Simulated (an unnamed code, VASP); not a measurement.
**Ni (100) in two plane-wave programs**

Wanted: the spread between two codes on one cell, functional and k mesh. The cell is taken from a series of runs on this material, whose earlier steps may have relaxed, scaled, displaced or heated it; both programs get it as it stands.

Main program and level: unnamed code; plane waves, with VASP 6.6.1 beside it; PBE.

### 1. The structure

The cell holds 5 atoms: 5 Ni. Its edges and angles: a = 2.489 Å, b = 2.489 Å, c = 25.040 Å, α = 90.0°, β = 90.0°, γ = 90.0°. Vacuum lies along c.

### 2. The unnamed code: single point, PBE, pair 1

The unnamed code runs on its default PAW (the set named soft_2) files.

A single point takes one fixed geometry, so differences don't come from the geometry; what else differs is listed under the comparison.

File input.yaml:

```yaml
crystal:
  lattice:
    - [2.4890158698, 0.0, 0.0]
    - [0.0, 2.4890158698, 0.0]
    - [0.0, 0.0, 25.04]
  atoms:
    - { symbol: Ni, position: [0.0, 0.0, 0.3594249201], spin: 0.7 }
    - { symbol: Ni, position: [0.5, 0.5, 0.4297124601], spin: 0.7 }
    - { symbol: Ni, position: [0.0, 0.0, 0.5], spin: 0.7 }
    - { symbol: Ni, position: [0.5, 0.5, 0.5702875399], spin: 0.7 }
    - { symbol: Ni, position: [0.0, 0.0, 0.6405750799], spin: 0.7 }
magnetization:
  spin_polarized: true
kpoints:
  mp_grid: { grid: [16, 16, 1] }
hamiltonian:
  xc: pbe
scf:
  occupations: { method: fermi_dirac, width: 0.1 }
  convergence: { dr2_threshold: 1.0e-09 }
efield:
  axis: 3
  dipole_correction: true
  ramp_position: 0.97
  ramp_width: 0.06
output:
  write_potential: true
  write_density: true
  volumetric_format: npy
```

Launch:

```bash
> dft run input.yaml --threads 4 --pin off --max-ram 6144MiB --backend cpu --events-out ev --progress --plain --runs-dir out
```

Numbers of over 12 decimals in the logs are rounded to 6 here.

Log:

```text
Engine: dft, x86_64-unknown-linux-gnu
Pseudopotentials: kind: paw
Pseudopotential: Ni, paw, valence charge 18, recommended cutoff 420 eV (normal), Ni.paw
Functional definition: PBE
  parameter kappa = 0.804
  parameter beta = 0.066725
  exchange = pbe_x(kappa = kappa, mu = beta*pi^2/3)
  correlation = pbe_c(beta = beta)
Crystal: 5 atoms, lattice volume = 155.128 Å³
Basis set: ecut = 420 eV, 3003 PW (Γ)
Bands: 57, of which v1, the nominal top of the filled ones, is band 45 counted from 1 (44 counted from 0)
Symmetry: 8 space group operations
k-points: 45 of 256
Non-local potential: Ni, projectors of the file, l = 0: 3, l = 1: 2, l = 2: 3, l = 3: 1
PAW form: soft (Blöchl's): semilocal exchange-correlation on the pseudo side does not see the compensation charge
PAW one-centre angular grid: Ni, 590 points (default); XC on 64 Gauss nodes
Initial density: superposition of atomic densities (neutral atoms: chi_scale 0, normalization atom)
Starting moments: Σ|m| = 3.5 μB on 5 of 5 sites
Initial wavefunctions: pseudopotential atomic-orbital guess
Functional: x = pbe(κ = 0.804, μ = 0.219515), c = pbe(β = 0.066725)
SCF iter   1: F=—  HF=-29192.392366 eV  |F-HF|=—  |Δ(HF+E_count)|=         —  Δρ=3.64e-2 (↑2.35e-2 ↓3.64e-2)  dr2=4.91e0  dr2_m=9.87e-1  M=4.249 μB ∫|m|=4.450 μB  β_m=1.00  ethr=3.10e-3  p=0.000 e·Å  D=3.85e-13 V/Å  ΔV_dip=-0.00 eV  dr2_dipole=1.90e-9  V_vac-E_F(+/−)=7.13/7.13 eV  ⟨swp⟩=10.7  Hψ=25599  notcnv=0  defer=102
Mixer restart at iter 1: flushing history
efield: sawtooth ramp at fractional position 0.9700 (set: `efield.ramp_position`, or a place that a band, a saddle search or an elastic batch's reference lends), width 0.0600; the density the first Hamiltonian is built on has a dipole p = 0.000 e·Å; the dipole correction subtracts the counter field D = 3.85e-13 V/Å, which shifts the + side's vacuum level by -0.00 eV against the − side's; the planar-averaged density in the ramp window peaks in size at 1.9e-5 e/Å³
preconditioner: auto → LDOS  [metal: Δε(μ)=0.005 eV  Ē_g=7.555 eV  σ=0.100 eV  W_gap=0.01  n_scr=18 (ndim 8)  ℏωp=21.1 eV  f_vac=0.588  D(μ)=9.50/eV (n_scr^D=94)]
spin=Collinear: LDOS preconditioning applied to the charge; magnetization (m = ρ↑ − ρ↓) channel mixes plain (no charge-response kernel on spin).
SCF iter   2: F=—  HF=-29192.807896 eV  |F-HF|=—  |Δ(HF+E_count)|=   4.16e-1  Δρ=1.21e-2 (↑1.19e-2 ↓1.21e-2)  dr2=8.41e-1  dr2_m=1.30e-2  M=4.033 μB ∫|m|=4.411 μB  β_m=0.31  ethr=3.10e-3  p=-0.000 e·Å  D=-1.53e-5 V/Å  ΔV_dip=0.00 eV  dr2_dipole=2.93e-8  V_vac-E_F(+/−)=6.20/6.20 eV  ⟨swp⟩=2.4  Hψ=8637  notcnv=0  defer=272
density mixer auto → msr1: a metal under ldos (density of states about μ 3.67 of a free-electron gas's, 18 screened modes)
SCF iter   3: F=—  HF=-29194.567538 eV  |F-HF|=—  |Δ(HF+E_count)|=    1.76e0  Δρ=9.05e-3 (↑5.09e-3 ↓9.05e-3)  dr2=1.96e-1  dr2_m=2.75e-2  M=3.916 μB ∫|m|=4.313 μB  β_m=0.48  ethr=9.34e-4  p=-0.000 e·Å  D=-7.34e-6 V/Å  ΔV_dip=0.00 eV  dr2_dipole=7.36e-9  V_vac-E_F(+/−)=5.77/5.77 eV  ⟨swp⟩=2.8  Hψ=8206  notcnv=0  defer=273
SCF iter   4: F=—  HF=-29196.379447 eV  |F-HF|=—  |Δ(HF+E_count)|=    1.81e0  Δρ=1.12e-2 (↑3.91e-3 ↓1.12e-2)  dr2=1.84e-1  dr2_m=3.38e-2  M=3.631 μB ∫|m|=4.066 μB  β_m=0.64  ethr=2.17e-4  p=-0.000 e·Å  D=-1.29e-6 V/Å  ΔV_dip=0.00 eV  dr2_dipole=4.06e-10  V_vac-E_F(+/−)=5.29/5.29 eV  ⟨swp⟩=2.7  Hψ=9699  notcnv=0  defer=266
SCF iter   5: F=—  HF=-29196.943648 eV  |F-HF|=—  |Δ(HF+E_count)|=   5.64e-1  Δρ=3.99e-3 (↑1.50e-3 ↓3.99e-3)  dr2=3.11e-2  dr2_m=4.05e-3  M=3.459 μB ∫|m|=3.892 μB  β_m=0.82  ethr=2.05e-4  p=0.000 e·Å  D=5.39e-7 V/Å  ΔV_dip=-0.00 eV  dr2_dipole=2.29e-10  V_vac-E_F(+/−)=5.07/5.07 eV  ⟨swp⟩=2.6  Hψ=9120  notcnv=0  defer=271
SCF iter   6: F=—  HF=-29196.983908 eV  |F-HF|=—  |Δ(HF+E_count)|=   4.03e-2  Δρ=4.42e-3 (↑1.53e-3 ↓4.42e-3)  dr2=3.25e-2  dr2_m=4.00e-3  M=3.396 μB ∫|m|=3.839 μB  β_m=0.80  ethr=3.46e-5  p=0.000 e·Å  D=2.25e-6 V/Å  ΔV_dip=-0.00 eV  dr2_dipole=7.36e-10  V_vac-E_F(+/−)=5.01/5.01 eV  ⟨swp⟩=2.4  Hψ=8816  notcnv=0  defer=262
SCF iter   7: F=—  HF=-29196.983807 eV  |F-HF|=—  |Δ(HF+E_count)|=   1.02e-4  Δρ=8.46e-4 (↑8.46e-4 ↓7.05e-4)  dr2=2.27e-3  dr2_m=1.93e-4  M=3.382 μB ∫|m|=3.829 μB  β_m=0.79  ethr=3.46e-5  p=0.000 e·Å  D=5.62e-7 V/Å  ΔV_dip=-0.00 eV  dr2_dipole=7.99e-10  V_vac-E_F(+/−)=4.89/4.89 eV  ⟨swp⟩=2.0  Hψ=8027  notcnv=0  defer=270
SCF iter   8: F=—  HF=-29196.984416 eV  |F-HF|=—  |Δ(HF+E_count)|=   6.10e-4  Δρ=7.81e-4 (↑3.79e-4 ↓7.81e-4)  dr2=1.21e-3  dr2_m=9.48e-5  M=3.387 μB ∫|m|=3.833 μB  β_m=0.66  ethr=2.52e-6  p=0.000 e·Å  D=6.87e-7 V/Å  ΔV_dip=-0.00 eV  dr2_dipole=2.56e-11  V_vac-E_F(+/−)=4.92/4.92 eV  ⟨swp⟩=3.7  Hψ=11967  notcnv=0  defer=264
SCF iter   9: F=—  HF=-29196.984149 eV  |F-HF|=—  |Δ(HF+E_count)|=   2.68e-4  Δρ=3.46e-4 (↑1.09e-4 ↓3.46e-4)  dr2=1.62e-4  dr2_m=3.35e-5  M=3.387 μB ∫|m|=3.834 μB  β_m=0.83  ethr=1.34e-6  p=0.000 e·Å  D=2.32e-7 V/Å  ΔV_dip=-0.00 eV  dr2_dipole=2.52e-10  V_vac-E_F(+/−)=4.91/4.91 eV  ⟨swp⟩=2.1  Hψ=6728  notcnv=0  defer=265
SCF iter  10: F=—  HF=-29196.984131 eV  |F-HF|=—  |Δ(HF+E_count)|=   1.76e-5  Δρ=6.19e-5 (↑2.15e-5 ↓6.19e-5)  dr2=3.34e-5  dr2_m=1.16e-6  M=3.387 μB ∫|m|=3.835 μB  β_m=0.73  ethr=1.80e-7  p=0.000 e·Å  D=3.48e-7 V/Å  ΔV_dip=-0.00 eV  dr2_dipole=1.47e-9  V_vac-E_F(+/−)=4.91/4.91 eV  ⟨swp⟩=2.0  Hψ=7348  notcnv=0  defer=265
SCF iter  11: F=—  HF=-29196.984131 eV  |F-HF|=—  |Δ(HF+E_count)|=   5.24e-7  Δρ=3.97e-5 (↑3.83e-5 ↓3.97e-5)  dr2=7.07e-6  dr2_m=1.76e-7  M=3.387 μB ∫|m|=3.835 μB  β_m=0.57  ethr=3.71e-8  p=-0.000 e·Å  D=-1.72e-7 V/Å  ΔV_dip=0.00 eV  dr2_dipole=2.14e-10  V_vac-E_F(+/−)=4.90/4.90 eV  ⟨swp⟩=1.9  Hψ=6650  notcnv=0  defer=265
SCF iter  12: F=—  HF=-29196.984130 eV  |F-HF|=—  |Δ(HF+E_count)|=   1.34e-6  Δρ=1.32e-5 (↑1.32e-5 ↓1.01e-5)  dr2=2.67e-7  dr2_m=1.01e-7  M=3.387 μB ∫|m|=3.836 μB  β_m=0.65  ethr=7.85e-9  p=0.000 e·Å  D=1.25e-7 V/Å  ΔV_dip=-0.00 eV  dr2_dipole=4.86e-11  V_vac-E_F(+/−)=4.90/4.90 eV  ⟨swp⟩=2.0  Hψ=7098  notcnv=0  defer=265
SCF iter  13: F=—  HF=-29196.984130 eV  |F-HF|=—  |Δ(HF+E_count)|=   1.38e-8  Δρ=4.50e-6 (↑1.66e-6 ↓4.50e-6)  dr2=4.79e-8  dr2_m=9.55e-9  M=3.387 μB ∫|m|=3.836 μB  β_m=0.80  ethr=2.96e-10  p=-0.000 e·Å  D=-1.80e-7 V/Å  ΔV_dip=0.00 eV  dr2_dipole=1.22e-10  V_vac-E_F(+/−)=4.90/4.90 eV  ⟨swp⟩=2.5  Hψ=9109  notcnv=0  defer=265
SCF iter  14: F=—  HF=-29196.984130 eV  |F-HF|=—  |Δ(HF+E_count)|=   1.22e-7  Δρ=4.68e-6 (↑2.83e-6 ↓4.68e-6)  dr2=4.53e-8  dr2_m=2.87e-9  M=3.387 μB ∫|m|=3.836 μB  β_m=0.67  ethr=5.32e-11  p=0.000 e·Å  D=7.93e-7 V/Å  ΔV_dip=-0.00 eV  dr2_dipole=3.34e-13  V_vac-E_F(+/−)=4.90/4.90 eV  ⟨swp⟩=2.2  Hψ=8160  notcnv=0  defer=265
SCF iter  15: F=—  HF=-29196.984130 eV  |F-HF|=—  |Δ(HF+E_count)|=   6.00e-9  Δρ=1.97e-6 (↑1.43e-6 ↓1.97e-6)  dr2=7.83e-9  dr2_m=1.04e-9  M=3.387 μB ∫|m|=3.836 μB  β_m=0.58  ethr=5.03e-11  p=-0.000 e·Å  D=-6.50e-7 V/Å  ΔV_dip=0.00 eV  dr2_dipole=1.76e-10  V_vac-E_F(+/−)=4.90/4.90 eV  ⟨swp⟩=2.0  Hψ=7352  notcnv=0  defer=265
SCF iter  16: F=—  HF=-29196.984130 eV  |F-HF|=—  |Δ(HF+E_count)|=   1.30e-9  Δρ=6.85e-7 (↑5.63e-7 ↓6.85e-7)  dr2=8.62e-10  dr2_m=1.94e-10  M=3.387 μB ∫|m|=3.836 μB  β_m=0.60  ethr=8.70e-12  p=0.000 e·Å  D=1.92e-7 V/Å  ΔV_dip=-0.00 eV  dr2_dipole=1.26e-11  V_vac-E_F(+/−)=4.90/4.90 eV  ⟨swp⟩=2.2  Hψ=8022  notcnv=0  defer=265
SCF iter  17: F=—  HF=-29196.984130 eV  |F-HF|=—  |Δ(HF+E_count)|=  1.49e-10  Δρ=7.20e-7 (↑2.45e-7 ↓7.20e-7)  dr2=1.34e-9  dr2_m=1.20e-10  M=3.387 μB ∫|m|=3.836 μB  β_m=0.61  ethr=1.00e-12  p=-0.000 e·Å  D=-1.34e-7 V/Å  ΔV_dip=0.00 eV  dr2_dipole=2.08e-10  V_vac-E_F(+/−)=4.90/4.90 eV  ⟨swp⟩=3.2  Hψ=10603  notcnv=0  defer=265
SCF iter  18: F=-29196.984130 eV  HF=-29196.984130 eV  |F-HF|=7.31e-10  |Δ(HF+E_count)|=  1.86e-10  Δρ=5.14e-7 (↑2.63e-7 ↓5.14e-7)  dr2=9.24e-10  dr2_m=3.23e-11  M=3.387 μB ∫|m|=3.836 μB  ethr=1.00e-12  p=0.000 e·Å  D=6.79e-9 V/Å  ΔV_dip=-0.00 eV  dr2_dipole=4.94e-12  V_vac-E_F(+/−)=4.90/4.90 eV  ⟨swp⟩=11.8  Hψ=21094  notcnv=0
SCF 1 converged in 18 iterations: F = -29196.984130 eV  dr2 = 9.24e-10
  greatest PAW one-centre occupation: 1.001 electrons in one spin orbital (limit 2), on the Ni atom at site 0 (counted from 0), in its partial waves of l = 1
WARN: The output density's exchange-correlation potential varies sharply where the density is thin. Do not read a vacuum level from v_tot or v_xc, or from such a field of the output density. On a cell that repeats whose density bears no net charge and no dipole along the vacuum's axis use v_es (v_loc + v_h of the components); under efield.dipole_correction with no amplitude use v_es + v_field, which holds any externa [...]
SCF converged after 18 iterations
Magnetization: 3.3871 μB (46.6936 up, 43.3064 down)
Absolute magnetization: 3.8393 μB (∫|ρ↑−ρ↓|, with the PAW one-centre terms)
Spin contamination: 0.0472 ħ² per cell (⟨S²⟩ above its minimum at these occupations)
Per-site moments (μB) at R_I (Å): [(0.768489, 1.026719), (0.680682, 1.026719), (0.680746, 1.026719), (0.680682, 1.026719), (0.768489, 1.026719)]
Free energy (F): -29196.984130 eV
Harris-Foulkes:  -29196.984130 eV  (|F-HF|=7.31e-10)
Internal energy: -29196.692090 eV  (E = F + TS)
E sigma→0 (E₀):  -29196.838110 eV
Entropy (-TS):   -0.292040 eV (-58.408 meV/atom)
Fermi energy:    3.252215 eV
Dipole field:    D = 0.000003 V/Å  (p = 0.000003 e·Å, saw-weighted, corrected)
Work function:   Φ+ = 4.9040 eV   Φ− = 4.9041 eV
Levels:          The Fermi level and band energies are counted from a zero that moves with the ramp; work functions are not
--- Per-component energies (eV) ---
  E_band       = -2748.743805
  E_kinetic    = 1407.401028
  E_local      = -228193.898338  (includes V_loc(G=0)·N_el)
  E_nonlocal   = 3186.682848
  E_hartree    = 112015.375050
  E_xc         = -419.842825
  E_vxc        = -541.016566  (∫ρ·V_xc dr)
  E_paw        = -8155.506959  (= ΣΔE_a)
  E_vpaw       = -2638.675071  (= ΣTr[D̂ρ^β])
  E_aug_tail   = 0.002651  (compensation charges beyond the density's cutoff)
  E_efield     = 0.000000  (sawtooth field / dipole correction)
  E_vefield    = 0.000000  (∫n·V_field dr)
  E_ewald      = 90963.094455
  E_smearing   = -0.292040  (= −TS)
  E_closure    = 0.000000  (closes the sum)
  Σ components = -29196.984130   (vs F -29196.984130, Δ=0.00e0)
--- Band table (eV; the first three rows and the last of 90) ---
  k-point 0 ↑: bands = [... 41 lower, 2.2053, 2.4397, 2.4397, 2.4417, 2.6121, 2.6830, 2.7118, 2.7118, ... 8 higher]
  k-point 1 ↑: bands = [... 41 lower, 2.2837, 2.3115, 2.3214, 2.5244, 2.5711, 2.5938, 2.6621, 2.7259, ... 8 higher]
  k-point 2 ↑: bands = [... 41 lower, 2.1218, 2.1982, 2.2357, 2.5092, 2.5126, 2.6558, 2.7282, 2.8540, ... 8 higher]
  k-point 44 ↓: bands = [... 41 lower, 3.6334, 3.6683, 3.9335, 3.9335, 6.4716, 6.4716, 8.4013, 8.4013, ... 8 higher]
```

Wall time 65 s (4 threads of Intel Xeon 6975P-C (Granite Rapids), shared host).

In the SCF lines HF is the Harris–Foulkes energy and dr2 the Hartree energy of the density residual, in eV; the loop may stop once dr2 is under the threshold and the program's other checks hold. Hψ counts applications of the Hamiltonian.

[end of part 1 of 3]

[Lines on the potential files, build, host, timing and source positions are cut from VASP's logs without a mark.]

[Logs are printed without paths, hosts, clocks, repeated set-up lines and the standing remarks that a program may print on its own settings, such as how far it seeks lower states.]

[Hosts, paths, dates, database ids (printed as entryN), source tags and the programs' standing remarks are cut or masked in the printed files.]

[VASP runs that did not converge can be left out without a line of their own.]
